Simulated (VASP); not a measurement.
Na$_{2}$S (antifluorite), at 0.96 of the tabulated volume:

```
CELL_PARAMETERS angstrom
      0.00000     3.22580     3.22580
      3.22580     0.00000     3.22580
      3.22580     3.22580     0.00000
ATOMIC_POSITIONS crystal
  Na 0.25000 0.25000 0.25000
  Na 0.75000 0.75000 0.75000
  S  0.00000 0.00000 0.00000
```

The lowest empty band near Γ, direction [100], from PBE with spin-orbit coupling in VASP (PAW); its two spin partners are averaged. The gap over the points computed is 2.60 eV, and the next band on that side lies 5.25 eV away at the edge.

Settings: 400 eV cut-off, 7×7×7 Γ-centred mesh, Gaussian smearing of 0.050 eV, potentials Na_pv S.

```json
[
 {"distance from the edge in k (1/Å)": "0.018", "distance in energy (meV)": "4.3"},
 {"distance from the edge in k (1/Å)": "0.025", "distance in energy (meV)": "8.2"},
 {"distance from the edge in k (1/Å)": "0.035", "distance in energy (meV)": "16.1"},
 {"distance from the edge in k (1/Å)": "0.050", "distance in energy (meV)": "32.6"},
 {"distance from the edge in k (1/Å)": "0.070", "distance in energy (meV)": "63.3"}
]
```

Problem. Fit E(1 + αE) = ħ²k²/2m* (ħ²/2m0 = 3.810 eV Å²) and predict the row at 0.095 1/Å.

Solution. Least squares on the energies gives the electron mass m* = 0.289 m0 and α = 0.33 per eV, and so 114.7 meV. The run gave 114.6 meV, -0.1 meV from the fit.

Left out are points under 3 meV from the edge, since the levels carry 0.1 meV, and points farther than half the way to the next band.

The compound is Na2S in the antifluorite structure. The cell was not relaxed at this level.
